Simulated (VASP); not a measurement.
These are PBE GGA, VASP's PBE PAW potentials (set 64) (plane waves; VASP 6.6.1) values and carry that method's errors.

VASP input:

### INCAR
```
# general
SYSTEM   =  Mg2Sn
PREC     =  Accurate
ENCUT    =  480
LREAL    =  .FALSE.
LASPH    =  .TRUE.

# electronic loop
EDIFF    =  1E-7
NELM     =  100
ALGO     =  Normal
LMAXMIX  =  4

# smearing
ISMEAR   =  1
SIGMA    =  0.1

# functional
GGA      =  PE

# ions
IBRION   =  2
NSW      =  40
ISIF     =  3
EDIFFG   =  -0.01
PSTRESS  =  20

# output
LWAVE    =  .FALSE.
LCHARG   =  .FALSE.
```

### KPOINTS
```
Regular mesh
0
gamma
  8 8 8
```

File POSCAR:
```
Mg2Sn
1
   -0.0000000000     3.3539383193     3.3539383193
    3.3539383193     0.0000000000     3.3539383193
    3.3539383193     3.3539383193    -0.0000000000
Mg Sn
2 1
Direct
  0.2500000000   0.2500000000   0.2500000000
  0.7500000000   0.7500000000   0.7500000000
  0.0000000000   0.0000000000   0.0000000000
```

POTCAR, in this order: Mg Sn_d (PBE.64 set). Program: vasp_std.

Output

File OSZICAR:
```
       N       E                     dE             d eps       ncg     rms          rms(c)
DAV:   1     0.909303347389E+02    0.90930E+02   -0.82463E+03   754   0.137E+03
DAV:   2    -0.578059400165E+00   -0.91508E+02   -0.89011E+02   774   0.318E+02
DAV:   3    -0.751782663754E+01   -0.69398E+01   -0.68214E+01   957   0.850E+01
DAV:   4    -0.769253431235E+01   -0.17471E+00   -0.17468E+00   912   0.147E+01
DAV:   5    -0.769910118126E+01   -0.65669E-02   -0.65666E-02  1037   0.255E+00    0.329E+00
DAV:   6    -0.746924309464E+01    0.22986E+00   -0.25331E-01   899   0.226E+00    0.187E+00
DAV:   7    -0.740603149311E+01    0.63212E-01   -0.21579E-01   909   0.319E+00    0.466E-01
DAV:   8    -0.740739122534E+01   -0.13597E-02   -0.14443E-02   884   0.162E+00    0.168E-01
DAV:   9    -0.740762442534E+01   -0.23320E-03   -0.11031E-03   939   0.451E-01    0.318E-02
DAV:  10    -0.740762523029E+01   -0.80495E-06   -0.89798E-05   865   0.643E-02    0.128E-02
DAV:  11    -0.740763735030E+01   -0.12120E-04   -0.38268E-05   824   0.567E-02    0.848E-03
DAV:  12    -0.740763737616E+01   -0.25860E-07   -0.83260E-07   952   0.124E-02
   1 F= -.64657161E+01 E0= -.64659363E+01  d E =-.646572E+01
```

OUTCAR:
```
------------------------ aborting loop because EDIFF is reached ----------------------------------------
  FORCE on cell =-STRESS in cart. coord.  units (eV):
  Direction    XX          YY          ZZ          XY          YZ          ZX
  --------------------------------------------------------------------------------------
  Total        0.9706852      0.9706852      0.9706852      0.0000000     -0.0000000     -0.0000000
  in kB       20.6107484     20.6107484     20.6107484      0.0000000     -0.0000000     -0.0000000
  external PRESSURE =       0.6107484 kB  Pullay stress =      20.0000000 kB
  volume of cell :       75.46
      direct lattice vectors                 reciprocal lattice vectors
     0.000000000  3.353938319  3.353938319    -0.149078472  0.149078472  0.149078472
     3.353938319  0.000000000  3.353938319     0.149078472 -0.149078472  0.149078472
     3.353938319  3.353938319  0.000000000     0.149078472  0.149078472 -0.149078472
  FREE ENERGIE OF THE ION-ELECTRON SYSTEM (eV)
  ---------------------------------------------------
  free  energy   TOTEN  =        -7.4076373762 eV

  energy  without entropy=       -7.4082981162  energy(sigma->0) =       -7.40785762
  enthalpy is  TOTEN    =        -6.4657160645 eV   P V=        0.9419213117

 reached required accuracy - stopping structural energy minimisation
```
(Selected blocks of OUTCAR.)

The compound is Mg2Sn in the antifluorite structure. It was relaxed first under an external pressure of 2 GPa.
